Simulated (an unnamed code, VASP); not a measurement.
NaY: VASP beside the unnamed code

```xyz
2
Lattice="3.5244 0.0000 0.0000 0.0000 3.5244 0.0000 0.0000 0.0000 3.5244" Properties=species:S:1:pos:R:3 pbc="T T T"
Na    0.0000    0.0000    0.0000
Y     1.7622    1.7622    1.7622
```

Change from the starting cell: species swapped into the HoAu type (Pm-3m, No. 221).

Alike in both runs: task relaxation of cell and atoms; functional PBE; k mesh 6 × 6 × 6; occupations gaussian, width 0.1 eV; no spin polarisation.

|  | VASP | unnamed code |
| --- | --- | --- |
| version | VASP 6.6.1 | unnamed code |
| potentials or method | VASP PAW PBE potentials, release 64 (Na_pv, Y_sv) | scalar-relativistic, plane waves, PAW |
| plane-wave cutoff (eV) | 600 | 420 |
| valence electrons in the cell | 18 | 20 |

|  | VASP | unnamed code | unnamed code less VASP |
| --- | --- | --- | --- |
| gap on the k mesh at the Fermi level, each at its own relaxed structure (eV) | none | none | - |
| relaxed volume (Å³/atom) | 32.25 | 31.82 | -0.436 |
| relaxed cell length with the largest relative difference (Å) | 4.010 | 3.992 | -0.0181 |
| energy change over the relaxation (meV/atom) | -447 | -449 | -1.9 |

A gap of «none» marks a metal or a gap that the smearing closes. The two sets of potentials don't hold the same shells in valence.

Caveats: the volume moved by over 15 % (VASP).

Cost of the runs:

- unnamed code: 5.6 s of wall time on 1 thread of an Arm Neoverse V1, started by `dft run input.yaml --threads 1 --pin off --max-ram 2048MiB --backend cpu --events-out ev --progress --plain --runs-dir out`.

Each run was timed once on a host shared with other jobs, which can slow it. The unnamed code's time covers its whole relaxation, of 6 steps. The unnamed code was a development build.
